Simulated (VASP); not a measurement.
Computed with HSE06 screened hybrid, VASP's PBE PAW potentials (set 64) (plane waves; VASP).

A VASP calculation is set up with these files.

File KPOINTS:
```
Automatic mesh
0
Gamma
1 1 1
0 0 0
```

INCAR:
```
! general
SYSTEM    =  Al36N35
PREC      =  Normal
ENCUT     =  400
LREAL     =  Auto
LASPH     =  .TRUE.
ISYM      =  0
NELECT    =  285.0

! electronic loop
EDIFF     =  1E-5
NELM      =  50
NELMIN    =  4
ALGO      =  Normal

! smearing
ISMEAR    =  0
SIGMA     =  0.05

! functional
GGA       =  PE
LHFCALC   =  .TRUE.
AEXX      =  0.25
HFSCREEN  =  0.2
PRECFOCK  =  Fast

! spin
ISPIN     =  2
MAGMOM    =  71*0.0141
NUPDOWN   =  1

! ions
ISIF      =  0

! output
LWAVE     =  .FALSE.
LCHARG    =  .FALSE.
LORBIT    =  10
```

POSCAR:
```
Al36N35
1
    4.6932676572    -8.1289780179     0.0000000000
    4.6932676572     8.1289780179     0.0000000000
    0.0000000000     0.0000000000    10.0192026156
Al N
36 35
Direct
  0.2255083491   0.1130568467   0.2503981220
  0.1106823260   0.2215357560   0.0006313495
  0.2225884254   0.1112143125   0.7481404039
  0.1143415615   0.2237232299   0.4990480084
  0.2253839966   0.4450171797   0.2499830647
  0.1112645894   0.5554554431   0.0018686483
  0.2208086552   0.4450163198   0.7515701179
  0.1117681180   0.5568307555   0.5003740683
  0.2222023901   0.7774561034   0.2508248402
  0.1113233099   0.8897569153   0.0018489791
  0.2230251301   0.7788633472   0.7501269606
  0.1108065431   0.8888064788   0.4992614867
  0.5543430596   0.1130470755   0.2503147470
  0.4446873897   0.2224172850   0.9903651490
  0.5555909893   0.1112082702   0.7481531219
  0.4631192686   0.2602789742   0.4976944441
  0.5516000773   0.4371535571   0.2505965899
  0.4454463048   0.5549991352   0.9929365936
  0.5564200262   0.4456933441   0.7331414758
  0.4437379941   0.5378028666   0.5057516565
  0.5539331612   0.7724806368   0.2503285903
  0.4455752997   0.8897882402   0.0017747341
  0.5554844483   0.7803291768   0.7512719003
  0.4448858783   0.8888829296   0.4991179758
  0.8886647149   0.1105429598   0.2524039219
  0.7778785213   0.2216117832   0.0007397199
  0.8891367391   0.1113606267   0.7493307381
  0.7761791167   0.2237908443   0.4991752548
  0.8864343097   0.4450775198   0.2500665281
  0.7764872052   0.5550216417   0.9931876889
  0.8913366625   0.4451186781   0.7518488496
  0.7613721893   0.5384374732   0.5062752517
  0.8854476799   0.7724994508   0.2504291950
  0.7783086007   0.8895827745   0.0017177888
  0.8919589051   0.7804958376   0.7515178286
  0.7755730459   0.8843592403   0.5000403679
  0.2228306747   0.1111709614   0.4404640723
  0.1102183777   0.2214616502   0.1916128949
  0.2187832821   0.1094910557   0.9394645842
  0.1106831794   0.2227797156   0.6912230159
  0.2190629182   0.4456179895   0.4404597034
  0.1111396912   0.5554966660   0.1920075203
  0.2191589435   0.4427064063   0.9419929183
  0.1120250505   0.5570161109   0.6921163041
  0.2225052925   0.7782177645   0.4415870447
  0.1100134785   0.8878470796   0.1928759324
  0.2227510502   0.7783713839   0.9423715798
  0.1120633172   0.8894417838   0.6908098484
  0.5551177784   0.1115334775   0.4404283868
  0.4407181002   0.2146467599   0.1784711072
  0.5577472299   0.1095759402   0.9395007311
  0.4416562728   0.2163886561   0.6963179344
  0.4434625255   0.5556879212   0.1824818071
  0.5558432153   0.4446544180   0.9328985683
  0.4398230288   0.5615586436   0.7004686815
  0.5531366358   0.7693699459   0.4422339057
  0.4447787562   0.8878647257   0.1927990575
  0.5577305807   0.7813271644   0.9420164568
  0.4444645504   0.8894643153   0.6906681631
  0.8878339262   0.1089993459   0.4431396613
  0.7780943599   0.2215413525   0.1916919617
  0.8889401437   0.1109291907   0.9414915690
  0.7790595908   0.2229025190   0.6913276541
  0.8930826210   0.4456769964   0.4405976768
  0.7786551466   0.5555017823   0.1828691366
  0.8905639166   0.4428200031   0.9422516753
  0.7890187072   0.5617948730   0.7008660978
  0.8831856797   0.7695356011   0.4423212517
  0.7777255176   0.8885579948   0.1929114959
  0.8907010117   0.7813329072   0.9422488399
  0.7781144674   0.8892058894   0.6917826005
```

POTCAR, in this order: Al N (PBE.64 set). Program: vasp_gam. Read from the step before: WAVECAR.

Output

OSZICAR:
```
       N       E                     dE             d eps       ncg     rms          rms(c)
DAV:   1    -0.590846845907E+03   -0.59085E+03   -0.17943E+01   891   0.854E+00    0.504E+01
DAV:   2    -0.590965218450E+03   -0.11837E+00   -0.32336E-01   828   0.133E+00    0.341E+01
DAV:   3    -0.590946883366E+03    0.18335E-01   -0.95409E-03   819   0.270E-01    0.209E+01
DAV:   4    -0.590939460595E+03    0.74228E-02   -0.40669E-03   801   0.141E-01    0.124E+01
DAV:   5    -0.590937200378E+03    0.22602E-02   -0.98729E-04   783   0.671E-02    0.725E+00
DAV:   6    -0.590936461556E+03    0.73882E-03   -0.36277E-04   783   0.449E-02    0.419E+00
DAV:   7    -0.590936249945E+03    0.21161E-03   -0.15746E-04   801   0.293E-02    0.242E+00
DAV:   8    -0.590936197661E+03    0.52284E-04   -0.64609E-05   702   0.190E-02    0.139E+00
DAV:   9    -0.590936191366E+03    0.62950E-05   -0.37168E-05   621   0.143E-02
   1 F= -.59093619E+03 E0= -.59093619E+03  d E =-.557649E-11  mag=     1.0000
```

### OUTCAR
```
------------------------ aborting loop because EDIFF is reached ----------------------------------------
  volume of cell :      764.49
      direct lattice vectors                 reciprocal lattice vectors
     4.693267657 -8.128978018  0.000000000     0.106535582 -0.061508347  0.000000000
     4.693267657  8.128978018  0.000000000     0.106535582  0.061508347  0.000000000
     0.000000000  0.000000000 10.019202616     0.000000000  0.000000000  0.099808342
  FREE ENERGIE OF THE ION-ELECTRON SYSTEM (eV)
  ---------------------------------------------------
  free  energy   TOTEN  =      -590.9361913663 eV

  energy  without entropy=     -590.9361913663  energy(sigma->0) =     -590.93619137

  exchange ACFDT corr.  =         0.00000000  see jH, gK, PRB 81, 115126

 total charge

# of ion       s       p       d       tot
------------------------------------------
    1        0.413   0.447   0.000   0.860
    2        0.416   0.455   0.000   0.871
    3        0.418   0.461   0.000   0.879
    4        0.412   0.446   0.000   0.859
    5        0.412   0.446   0.000   0.858
    6        0.416   0.455   0.000   0.871
    7        0.418   0.464   0.000   0.882
    8        0.421   0.460   0.000   0.880
    9        0.415   0.453   0.000   0.868
   10        0.415   0.453   0.000   0.869
   11        0.415   0.450   0.000   0.865
   12        0.416   0.441   0.000   0.858
   13        0.413   0.447   0.000   0.860
   14        0.415   0.455   0.000   0.870
   15        0.418   0.461   0.000   0.879
   16        0.388   0.385   0.000   0.773
   17        0.450   0.421   0.000   0.871
   18        0.414   0.451   0.000   0.865
   19        0.396   0.437   0.000   0.833
   20        0.426   0.408   0.000   0.834
   21        0.413   0.447   0.000   0.860
   22        0.415   0.453   0.000   0.869
   23        0.418   0.464   0.000   0.882
   24        0.416   0.440   0.000   0.857
   25        0.415   0.451   0.000   0.866
   26        0.416   0.455   0.000   0.871
   27        0.416   0.453   0.000   0.869
   28        0.412   0.446   0.000   0.859
   29        0.412   0.445   0.000   0.858
   30        0.414   0.451   0.000   0.865
   31        0.418   0.464   0.000   0.882
   32        0.427   0.409   0.000   0.836
   33        0.413   0.446   0.000   0.859
   34        0.416   0.455   0.000   0.871
   35        0.418   0.464   0.000   0.883
   36        0.413   0.448   0.000   0.861
   37        1.236   2.555   0.000   3.791
   38        1.229   2.597   0.000   3.826
   39        1.230   2.604   0.000   3.834
   40        1.229   2.599   0.000   3.827
   41        1.235   2.589   0.000   3.824
   42        1.229   2.597   0.000   3.826
   43        1.230   2.607   0.000   3.837
   44        1.230   2.608   0.000   3.837
   45        1.230   2.607   0.000   3.837
   46        1.229   2.594   0.000   3.822
   47        1.229   2.593   0.000   3.822
   48        1.230   2.607   0.000   3.837
   49        1.236   2.553   0.000   3.789
   50        1.238   2.593   0.000   3.831
   51        1.230   2.604   0.000   3.834
   52        1.242   2.589   0.000   3.831
   53        1.236   2.585   0.000   3.822
   54        1.229   2.588   0.000   3.817
   55        1.243   2.601   0.000   3.844
   56        1.232   2.555   0.000   3.787
   57        1.229   2.594   0.000   3.823
   58        1.231   2.606   0.000   3.836
   59        1.230   2.607   0.000   3.837
   60        1.229   2.587   0.000   3.816
   61        1.229   2.597   0.000   3.826
   62        1.229   2.602   0.000   3.831
   63        1.229   2.599   0.000   3.828
   64        1.235   2.589   0.000   3.824
   65        1.236   2.585   0.000   3.821
   66        1.230   2.607   0.000   3.837
   67        1.243   2.602   0.000   3.845
   68        1.232   2.556   0.000   3.788
   69        1.229   2.598   0.000   3.827
   70        1.231   2.606   0.000   3.836
   71        1.229   2.599   0.000   3.828
--------------------------------------------------
tot         58.080 106.848   0.000 164.928

 magnetization (x)

# of ion       s       p       d       tot
------------------------------------------
    1       -0.000   0.000   0.000   0.000
    2        0.000   0.000   0.000   0.000
    3        0.002   0.001   0.000   0.003
    4       -0.001  -0.001   0.000  -0.001
    5       -0.000  -0.000   0.000  -0.001
    6        0.000  -0.000   0.000  -0.000
    7       -0.001  -0.001   0.000  -0.001
    8       -0.001   0.004   0.000   0.003
    9       -0.000   0.000   0.000   0.000
   10        0.000   0.000   0.000   0.000
   11       -0.000  -0.000   0.000  -0.000
   12        0.001   0.001   0.000   0.002
   13       -0.000   0.000   0.000   0.000
   14       -0.001  -0.000   0.000  -0.001
...
```
(Selected blocks of OUTCAR.)

The cell is charged, with a uniform compensating background. The supercell is sampled at Γ alone, which is coarse: total energies, pressure and levels can be off, energies of defects by several tenths of an eV.

The cell is a supercell with a defect, built from AlN (wurtzite): vac_N, charge -2. The cell's shape comes from a PBE relaxation.
